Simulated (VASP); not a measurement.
# Si (a cell with a defect) in VASP: a series of runs

The runs below take Si (a cell with a defect) through single point, with PBE.

Program: VASP 6.6.1. These are calculated values, not measurements. Logs are shortened: lines on timing, memory, paths and dates and some standing lists are left out, and cuts for length are marked.

## Step 1: The crystal as given

The cell holds a defect, 17 atoms: a = 7.679 Å, b = 7.679 Å, c = 7.679 Å, α = 60.00°, β = 60.00°, γ = 60.00°.

The cell was built by a generator and needn't be a form met in nature.

## Step 2: Single point, PBE

Contents of INCAR:

```
PREC     = Accurate       # precision mode
ENCUT    = 520            # plane-wave cutoff, eV
EDIFF    = 1E-7           # SCF threshold, eV
ISMEAR   = 0              # smearing method
SIGMA    = 0.05           # smearing width, eV
LREAL    = Auto         
LASPH    = T              # aspherical terms in the spheres
NELM     = 80             # most SCF steps
ALGO     = Normal         # electronic algorithm
ISIF     = 2              # what is computed and relaxed
LWAVE    = F              # write WAVECAR
LCHARG   = F              # write CHGCAR
GGA      = PE             # functional
NBANDS   = 48             # bands
```

Contents of KPOINTS:

```
regular mesh
0
Gamma
  2 2 2
```

Contents of POSCAR:

```
Si
1.0
    0.0000000000      5.4300000000      5.4300000000
    5.4300000000      0.0000000000      5.4300000000
    5.4300000000      5.4300000000      0.0000000000
Si
17
Direct
   -0.0143084715      0.0418699816     -0.0138276243
    0.1254876611      0.1321941068      0.1260081031
    0.0085398711     -0.0069466851      0.4991634438
    0.1254848987      0.1322051565      0.6162193370
    0.0089349908      0.5036569061      0.0094103131
    0.1104200737      0.6677289134      0.1108810313
    0.0089325967      0.5036653775      0.4779138122
    0.1468318600      0.6215874770      0.6157554328
    0.4986417127     -0.0069383978      0.0090610497
    0.6157359116      0.1321423573      0.1260169429
    0.4986383057     -0.0069285451      0.4991499079
    0.6385847145      0.0830933702      0.6391222836
    0.4774436464      0.5035918969      0.0094392265
    0.6152399632      0.6216368324      0.1474464088
    0.5138375691      0.4572627993      0.5144119705
    0.6152306630      0.6216466851      0.6155927256
    0.8117154696      0.5633375691      0.8124305709
```

Potentials or basis: VASP PAW PBE potentials, release 64 (Si).

Started as:

```bash
cat potpaw_PBE.64/Si/POTCAR > POTCAR
mpirun -np 1 vasp_std > vasp.out
```

OUTCAR:

```text
PREC = Accurate
   ENCUT = 520
   EDIFF = 1E-7
   ISMEAR = 0
   LREAL = Auto
   LASPH = T
   NELM = 80
   ISIF = 2
   GGA = PE

 ion  position               nearest neighbor table
   1  0.986  0.042  0.986-   4 2.33   2 2.33  10 2.33   6 2.35
   2  0.125  0.132  0.126-   1 2.33   5 2.33   9 2.34   3 2.34
   3  0.009  0.993  0.499-  12 2.33   8 2.33   4 2.34   2 2.34
   4  0.125  0.132  0.616-   1 2.33   7 2.33  11 2.34   3 2.34
   5  0.009  0.504  0.009-   6 2.32   2 2.33  17 2.39   8 2.47  14 2.47
   6  0.110  0.668  0.111-   5 2.32   7 2.32  13 2.32   1 2.35
   7  0.009  0.504  0.478-   6 2.32   4 2.33  17 2.39   8 2.47  16 2.47
   8  0.147  0.622  0.616-  15 2.32   3 2.33  17 2.39   5 2.47   7 2.47
   9  0.499  0.993  0.009-  12 2.33  14 2.33  10 2.34   2 2.34
  10  0.616  0.132  0.126-   1 2.33  13 2.33   9 2.34  11 2.34
  11  0.499  0.993  0.499-  12 2.33  16 2.33  10 2.34   4 2.34
  12  0.639  0.083  0.639-   9 2.33  11 2.33   3 2.33  15 2.35
  13  0.477  0.504  0.009-   6 2.32  10 2.33  17 2.39  16 2.47  14 2.47
  14  0.615  0.622  0.147-  15 2.32   9 2.33  17 2.39   5 2.47  13 2.47
  15  0.514  0.457  0.514-  16 2.32  14 2.32   8 2.32  12 2.35
  16  0.615  0.622  0.616-  15 2.32  11 2.33  17 2.39   7 2.47  13 2.47
  17  0.812  0.563  0.812-  13 2.39  14 2.39  16 2.39   8 2.39   7 2.39   5 2.39

  LATTYP: Found a face centered cubic cell.
 ALAT       =    10.8600000000

  Lattice vectors:

 A1 = (   0.0000000000,   5.4300000000,   5.4300000000)
 A2 = (   5.4300000000,   0.0000000000,   5.4300000000)
 A3 = (   5.4300000000,   5.4300000000,   0.0000000000)

Analysis of symmetry for initial positions (statically):
=====================================================================
 Subroutine PRICEL returns:
 Original cell was already a primitive cell.

 Routine SETGRP: Setting up the symmetry group for a
 face centered cubic supercell.

 Subroutine GETGRP returns: Found  1 space group operations
 (whereof  1 operations were pure point group operations)
 out of a pool of 48 trial point group operations.

The static configuration has the point symmetry C_1 .

Analysis of symmetry for dynamics (positions and initial velocities):
=====================================================================
 Subroutine PRICEL returns:
 Original cell was already a primitive cell.

 Routine SETGRP: Setting up the symmetry group for a
 face centered cubic supercell.

 Subroutine GETGRP returns: Found  1 space group operations
 (whereof  1 operations were pure point group operations)
 out of a pool of 48 trial point group operations.

The dynamic configuration has the point symmetry C_1 .

 Subroutine INISYM returns: Found  1 space group operations
 (whereof  1 operations are pure point group operations),
 and found     1 'primitive' translations

----------------------------------------------------------------------------------------

                                     Primitive cell

  volume of cell :     320.2060

  direct lattice vectors                    reciprocal lattice vectors
     0.000000000  5.430000000  5.430000000    -0.092081031  0.092081031  0.092081031
     5.430000000  0.000000000  5.430000000     0.092081031 -0.092081031  0.092081031
     5.430000000  5.430000000  0.000000000     0.092081031  0.092081031 -0.092081031

  length of vectors
     7.679179644  7.679179644  7.679179644     0.159489025  0.159489025  0.159489025

  position of ions in fractional coordinates (direct lattice)
     0.985691528  0.041869982  0.986172376
     0.125487661  0.132194107  0.126008103
     0.008539871  0.993053315  0.499163444
     0.125484899  0.132205156  0.616219337
     0.008934991  0.503656906  0.009410313
     0.110420074  0.667728913  0.110881031
[... 9 lines left out ...]
     0.615230663  0.621646685  0.615592726
     0.811715470  0.563337569  0.812430571

  ion indices of the primitive-cell ions
   primitive index   ion index
                 1           1
                 2           2
                 3           3
                 4           4
                 5           5
                 6           6
[... 9 lines left out ...]
                16          16
                17          17

----------------------------------------------------------------------------------------

 KPOINTS: regular mesh

Automatic generation of k-mesh.
 Grid dimensions read from file:
 generate k-points for:    2    2    2

 Generating k-lattice:

  Cartesian coordinates                     Fractional coordinates (reciprocal lattice)
    -0.046040516  0.046040516  0.046040516     0.500000000  0.000000000  0.000000000
     0.046040516 -0.046040516  0.046040516     0.000000000  0.500000000  0.000000000
     0.046040516  0.046040516 -0.046040516     0.000000000  0.000000000  0.500000000

  Length of vectors
     0.079744512  0.079744512  0.079744512

  Shift w.r.t. Gamma in fractional coordinates (k-lattice)
     0.000000000  0.000000000  0.000000000

 Subroutine IBZKPT returns following result:
 ===========================================

 Found      8 irreducible k-points:

 Following reciprocal coordinates:
            Coordinates               Weight
  0.000000  0.000000  0.000000      1.000000
  0.500000  0.000000  0.000000      1.000000
  0.000000  0.500000  0.000000      1.000000
  0.000000  0.000000  0.500000      1.000000
  0.500000  0.500000  0.500000      1.000000
  0.500000  0.500000  0.000000      1.000000
  0.000000  0.500000  0.500000      1.000000
  0.500000  0.000000  0.500000      1.000000
   k-points           NKPTS =      8   k-points in BZ     NKDIM =      8   number of bands    NBANDS=     48
   number of dos      NEDOS =    301   number of ions     NIONS =     17
   total plane-waves  NPLWV = 216000
   dimension x,y,z NGX =    60 NGY =   60 NGZ =   60
   dimension x,y,z NGXF=   120 NGYF=  120 NGZF=  120
   ions per type =              17
   NGX,Y,Z   is equivalent  to a cutoff of  12.99, 12.99, 12.99 a.u.
   NGXF,Y,Z  is equivalent  to a cutoff of  25.98, 25.98, 25.98 a.u.
 SYSTEM =  unknown system
   PREC   = accura    normal or accurate (medium, high low for compatibility)
   ISTART =      0    job   : 0-new  1-cont  2-samecut
   ICHARG =      2    charge: 1-file 2-atom 10-const
   ISPIN  =      1    spin polarized calculation?
   LNONCOLLINEAR =      F non collinear calculations
   LSORBIT =      F    spin-orbit coupling
   LASPH  =      T    aspherical Exc in radial PAW
   ENCUT  =  520.0 eV  38.22 Ry    6.18 a.u.  14.28 14.28 14.28*2*pi/ulx,y,z
   NELM   =     80;   NELMIN=  2; NELMDL= -5     # of ELM steps
   EDIFF  = 0.1E-06   stopping-criterion for ELM
   LREAL  =      T    real-space projection
   EDIFFG = 0.1E-05   stopping-criterion for IOM
   NSW    =      0    number of steps for IOM
   IBRION =     -1    ionic relax: 0-MD 1-quasi-New 2-CG
   NFREE  =      0    steps in history (QN), initial steepest desc. (CG)
   ISIF   =      2    stress and relaxation
   ISYM   =      2    0-nonsym 1-usesym 2-fastsym
   POTIM  = 0.5000    time-step for ionic-motion
   TEBEG  =    0.0;   TEEND  =   0.0 temperature during run
   PSTRESS=    0.0 pullay stress
   NELECT =      68.0000    total number of electrons
   NUPDOWN=      -1.0000    fix difference up-down
   EMIN   =  10.00;   EMAX   =-10.00  energy-range for DOS
   EFERMI =   0.00;   METHOD = LEGACY
   ISMEAR =     0;   SIGMA  =   0.05  broadening in eV -4-tet -1-fermi 0-gaus
   EFERMI_NEDOS =   21; number of points for ismear=-14 and -15
   IALGO  =     38    algorithm
   IMIX   =      4    mixing-type and parameters
     AMIX     =   0.40;   BMIX     =  1.00
     AMIX_MAG =   1.60;   BMIX_MAG =  1.00
  volume/ion in A,a.u.               =      18.84       127.11
  Fermi-wavevector in a.u.,A,eV,Ry     =   0.976715  1.845724 12.979587  0.953973
  Thomas-Fermi vector in A             =   2.107356
   LORBIT       =      0    0 simple, 1 ext, 2 COOP (PROOUT), +10 PAW based schemes
   GGA     = PE    functional components
   LHFCALC =     F    Hartree Fock is set to
   AEXX    =    0.0000 exact exchange contribution
   IVDW    =     0    specifies the selected vdW correction
   LEPSILON=     F    determine dielectric tensor
   LRPA    =     F    only Hartree local field effects (RPA)
 non-spin polarized calculation
 Gauss-broadening in eV      SIGMA  =   0.05
  energy-cutoff  :      520.00
  volume of cell :      320.21
 maximum number of plane-waves:      8646
 NGX is ok and might be reduce to    60
   NGX = 29   NGY = 29   NGZ = 29

 number of electron      68.0000000 magnetization

 Free energy of the ion-electron system (eV)
  ---------------------------------------------------
  ext. energy  EPLUGINS =         0.00000000
  ---------------------------------------------------
  free energy    TOTEN  =       -87.67403150 eV

  energy without entropy =      -87.66647212  energy(sigma->0) =      -87.67025181

 E-fermi :   6.7555     XC(G=0):  -9.6860

 val. band max:        6.4666614949   @ k =   0.5000   0.5000   0.0000
 cond. band min:       6.7560775495   @ k =   0.0000   0.0000   0.0000
 fundamental gap:      0.2894160546
 Fermi energy:         6.7555281100

 k-point     1 :       0.0000    0.0000    0.0000
  band No.  band energies     occupation
      1      -6.2390      2.00000
      2      -3.9336      2.00000
      3      -3.6440      2.00000
      4      -3.6437      2.00000
      5      -3.4253      2.00000
      6      -2.5597      2.00000
[... 38 lines left out ...]
     45       8.8114      0.00000
     46       8.8258      0.00000

 k-point     2 :       0.5000    0.0000    0.0000
  band No.  band energies     occupation
      1      -5.7713      2.00000
      2      -5.0100      2.00000
      3      -3.6717      2.00000
      4      -3.4541      2.00000
      5      -3.1827      2.00000
      6      -3.0442      2.00000
[... 286 lines left out ...]
 k-point     8 :       0.5000    0.0000    0.5000
  band No.  band energies     occupation
      1      -5.6443      2.00000
      2      -4.7282      2.00000
      3      -4.0581      2.00000
      4      -3.8902      2.00000
      5      -3.8022      2.00000
      6      -3.6628      2.00000
[... 38 lines left out ...]
     45      10.3957      0.00000
     46      10.5142      0.00000
 [bands above 46 left out]

------------------------ aborting loop because EDIFF is reached ----------------------------------------

  FORCE on cell =-STRESS in cart. coord.  units (eV):
  Direction    XX          YY          ZZ          XY          YZ          ZX
  --------------------------------------------------------------------------------------
  -------------------------------------------------------------------------------------
  Total       10.3246508     10.3239424     10.3279652      0.8993409      0.8965036     -0.8954457
  in kB       51.6602460     51.6567014     51.6768299      4.4999266      4.4857302     -4.4804366
  external PRESSURE =      51.6645924 kB  Pullay stress =       0.0000000 kB

 VOLUME and BASIS-vectors are now :
 -----------------------------------------------------------------------------
  energy-cutoff  :      520.00
  volume of cell :      320.21
      direct lattice vectors                 reciprocal lattice vectors
     0.000000000  5.430000000  5.430000000    -0.092081031  0.092081031  0.092081031
     5.430000000  0.000000000  5.430000000     0.092081031 -0.092081031  0.092081031
     5.430000000  5.430000000  0.000000000     0.092081031  0.092081031 -0.092081031

 POSITION                                       TOTAL-FORCE (eV/Angst)
 -----------------------------------------------------------------------------------
      5.58227     10.70722      5.57966         0.063255     -0.063339      0.061762
      1.40204      1.36562      1.39921        -0.021568      0.059073     -0.021890
      8.10274      2.75683      5.43865         0.022907     -0.022854      0.060731
      4.06394      4.02745      1.39926        -0.059203      0.021726     -0.021809
      2.78596      0.09962      2.78337         0.010685      0.017314      0.010255
      4.22785      1.20167      4.22535         0.009374     -0.009214      0.009921
[... 9 lines left out ...]
      6.71821      6.68337      6.71624        -0.012674     -0.018756     -0.014782
      7.47042      8.81911      7.46654        -0.001909      0.001809      0.002127
 -----------------------------------------------------------------------------------
    total drift:                                0.002609     -0.001870      0.002061

  FREE ENERGIE OF THE ION-ELECTRON SYSTEM (eV)
  ---------------------------------------------------
  free  energy   TOTEN  =       -87.6740314954 eV

  energy  without entropy=      -87.6664721235  energy(sigma->0) =      -87.67025181
```

It took 2.5 min on 1 thread of Intel Xeon Platinum 8488C (Sapphire Rapids), shared host; peak memory 0.46 GiB.

Results:

```
Free energy            : -87.6740 eV
Pressure               : 5.2 GPa
Largest force          : 0.112 eV/Å
Band gap on the k mesh : none (metal or under the smearing width)
```

Forces in eV/Å, atoms in the order of the input:
```
Si   0.063 -0.063  0.062
Si  -0.022  0.059 -0.022
Si   0.023 -0.023  0.061
Si  -0.059  0.022 -0.022
Si   0.011  0.017  0.010
Si   0.009 -0.009  0.010
Si  -0.018 -0.011  0.011
Si  -0.014  0.014  0.021
Si   0.061 -0.023  0.023
Si  -0.021  0.022 -0.058
Si   0.023 -0.061  0.023
Si  -0.066  0.066 -0.062
Si   0.012 -0.012 -0.018
Si   0.019  0.013 -0.015
Si  -0.009  0.008 -0.010
Si  -0.013 -0.019 -0.015
Si  -0.002  0.002  0.002
```

Levels at points of the mesh, in eV from the Fermi level:
| k point | band 32 | band 33 | band 34 | band 35 | band 36 | band 37 |
| --- | --- | --- | --- | --- | --- | --- |
| (0.00, 0.00, 0.00) | -0.67 | -0.67 | -0.52 | 0.00 | 0.00 | 0.25 |
| (0.50, 0.00, 0.00) | -1.36 | -0.86 | -0.32 | 0.28 | 0.64 | 0.96 |
| (0.00, 0.50, 0.00) | -1.26 | -1.26 | 0.07 | 0.49 | 0.49 | 1.19 |
| (0.00, 0.00, 0.50) | -1.36 | -0.86 | -0.32 | 0.28 | 0.64 | 0.96 |
| (0.50, 0.50, 0.50) | -1.36 | -0.86 | -0.32 | 0.28 | 0.64 | 0.96 |
| (0.50, 0.50, 0.00) | -1.74 | -0.40 | -0.29 | 0.57 | 1.39 | 1.53 |
| (0.00, 0.50, 0.50) | -1.73 | -0.39 | -0.29 | 0.57 | 1.39 | 1.53 |
| (0.50, 0.00, 0.50) | -1.73 | -0.39 | -0.29 | 0.57 | 1.39 | 1.53 |

Caveat: the k mesh is coarse (spacing up to 0.50 Å⁻¹), so the values aren't converged.

## Step 3: Single point, PBE

Contents of INCAR:

```
SYSTEM = Si
PREC = Accurate
ENCUT = 520
EDIFF = 1E-6
ISMEAR = 0
SIGMA = 0.05
LREAL = Auto
LASPH = .TRUE.
NELM = 60
ALGO = Normal
ISIF = 2
LWAVE = .FALSE.
LCHARG = .TRUE.
GGA = PE
LELF = .TRUE.
LVHAR = .TRUE.
NBANDS = 48
```

Contents of KPOINTS:

```
Automatic mesh
0
G
  2 2 2
  0 0 0
```

Contents of POSCAR:

```
Si
1.0
    0.0000000000      5.4300000000      5.4300000000
    5.4300000000      0.0000000000      5.4300000000
    5.4300000000      5.4300000000      0.0000000000
Si
17
Direct
   -0.0102891344      0.0300744015     -0.0099092081
    0.1252698895      0.1336039595      0.1256956722
    0.0099765193     -0.0045857274      0.4972919890
    0.1252668508      0.1336117864      0.6153981584
    0.0060904236      0.5045383057      0.0065097606
    0.1147593923      0.6551601289      0.1150168508
    0.0060910681      0.5045461326      0.4828216390
    0.1448925414      0.6198934622      0.6175919890
    0.4968807551     -0.0045930939      0.0104006446
    0.6149933702      0.1336290976      0.1256725599
    0.4968759669     -0.0045785451      0.4972798343
    0.6396260589      0.0802172192      0.6400680479
    0.4825345304      0.5045606814      0.0064347145
    0.6172207182      0.6198899632      0.1454439227
    0.5144220994      0.4556449355      0.5149556169
    0.6172168508      0.6199048803      0.6174069061
    0.7734943831      0.6782061694      0.7741350829
```

Potentials or basis: VASP PAW PBE potentials, release 64 (Si).

Started as:

```bash
cat potpaw_PBE.64/Si/POTCAR > POTCAR
mpirun -np 1 vasp_std > vasp.out
```

Wall time 2.3 min (1 thread of Intel Xeon Platinum 8488C (Sapphire Rapids), shared host); peak memory 0.46 GiB.

The run converged. Its results:

```yaml
Free_energy: -87.7979 eV
Pressure: 5.0 GPa
Largest_force: 0.505 eV/Å
Band_gap_on_the_k_mesh: none (metal or under the smearing width)
```

Forces on the atoms (eV/Å):
```
Si  -0.058  0.058 -0.060
Si  -0.093 -0.023 -0.092
Si   0.031 -0.031  0.088
Si   0.023  0.093 -0.092
Si  -0.041 -0.074 -0.040
Si   0.027 -0.027  0.026
Si   0.074  0.041 -0.039
Si  -0.178  0.178 -0.053
Si   0.091 -0.030  0.032
Si  -0.094  0.094  0.023
Si   0.030 -0.091  0.032
Si   0.136 -0.137  0.137
Si  -0.041  0.041  0.073
Si  -0.052  0.177 -0.180
Si   0.032 -0.032  0.031
Si  -0.177  0.053 -0.180
Si   0.290 -0.290  0.294
```

Stress tensor (GPa, compression positive):
```
 5.01  0.34 -0.34
 0.34  5.01  0.34
-0.34  0.34  5.01
```

Levels at points of the mesh, in eV from the Fermi level:
```tsv
k point	band 31	band 32	band 33	band 34	band 35	band 36	band 37	band 38
(0.00, 0.00, 0.00)	-0.93	-0.73	-0.73	-0.44	-0.06	-0.06	0.16	0.16
(0.50, 0.00, 0.00)	-1.41	-1.41	-1.16	-0.20	0.23	0.83	0.87	0.94
(0.00, 0.50, 0.00)	-1.51	-1.33	-1.33	-0.29	0.46	0.46	1.13	1.13
(0.00, 0.00, 0.50)	-1.41	-1.41	-1.16	-0.20	0.23	0.83	0.87	0.94
(0.50, 0.50, 0.50)	-1.41	-1.41	-1.16	-0.20	0.23	0.83	0.87	0.94
(0.50, 0.50, 0.00)	-1.94	-1.80	-0.85	0.01	0.54	1.19	1.28	1.29
(0.00, 0.50, 0.50)	-1.94	-1.80	-0.85	0.01	0.54	1.19	1.28	1.29
(0.50, 0.00, 0.50)	-1.94	-1.80	-0.85	0.01	0.54	1.19	1.28	1.29
```

Caveat: the k mesh is coarse (spacing up to 0.50 Å⁻¹), so the values aren't converged.

(Continued in part 2 of 2.)
